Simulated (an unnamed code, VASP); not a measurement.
H2C18S in VASP and in the unnamed code

```
CELL_PARAMETERS angstrom
7.39800 0.00000 0.00000
-3.69900 6.40686 0.00000
0.00000 0.00000 13.00000
ATOMIC_POSITIONS crystal
C 0.99353 0.99480 0.05997
C 0.21637 0.10616 0.05997
C 0.99346 0.32929 0.05999
C 0.21647 0.44086 0.06004
C 0.99454 0.66262 0.06013
C 0.21523 0.77295 0.05969
C 0.32666 0.99580 0.05945
C 0.54974 0.10732 0.05903
C 0.32791 0.32935 0.06007
C 0.54863 0.43971 0.06009
C 0.32675 0.66148 0.05959
C 0.54967 0.77296 0.05917
C 0.66117 0.99593 0.05878
C 0.88190 0.10629 0.05946
C 0.66006 0.32813 0.05977
C 0.88305 0.43966 0.06009
C 0.65998 0.66254 0.05983
C 0.88314 0.77404 0.06005
S 0.56958 0.97208 0.34027
H 0.73343 0.95751 0.30468
H 0.64529 0.16337 0.29757
```

Alike in both runs: functional PBE; dispersion D3(BJ); k mesh 2 × 2 × 1; occupations fermi-dirac, width 0.05 eV; no spin polarisation.

The unnamed code relaxed the structure, and its values are those at the end. VASP's run is a single point on that final structure, the one shown.

```csv
,VASP,unnamed code
version,VASP 6.6.1,unnamed code
potentials or method,"VASP PAW PBE potentials, release 64 (C, S, H)","scalar-relativistic, plane waves, PAW"
plane-wave cutoff (eV),520,420
valence electrons in the cell,80,80
```

VASP gave:

| Quantity | Value |
| --- | --- |
| rms of the force components (eV/Å) | 0.028 |
| dispersion energy (meV/atom) | -85.4 |

**Question.** Which values does the unnamed code return?

**Answer.** rms of the force components (eV/Å): 0.018; dispersion energy (meV/atom): -85.4.

The unnamed code warned: «xc_potential_rough_in_thin_density».

Caveats: the k mesh is coarse (spacing up to 0.49 Å⁻¹), so the values aren't converged.

Run times:

|  | VASP | unnamed code |
| --- | --- | --- |
| wall time | not given | 86 s |
| run on | 1 core | 1 thread |
| processor | Intel Xeon Platinum 8488C (Sapphire Rapids) | Arm Neoverse V2 |
| launch command | `mpirun -np 1 vasp_std > vasp.out` | `dft run input.yaml --threads 1 --pin off --max-ram 3072MiB --backend cpu --events-out ev --progress --plain --runs-dir out` |

Each time is that of a single run on a host shared with other jobs, which can slow it. The unnamed code's time covers its whole relaxation, of 11 steps. The unnamed code was a development build. These times show the scale of the cost.
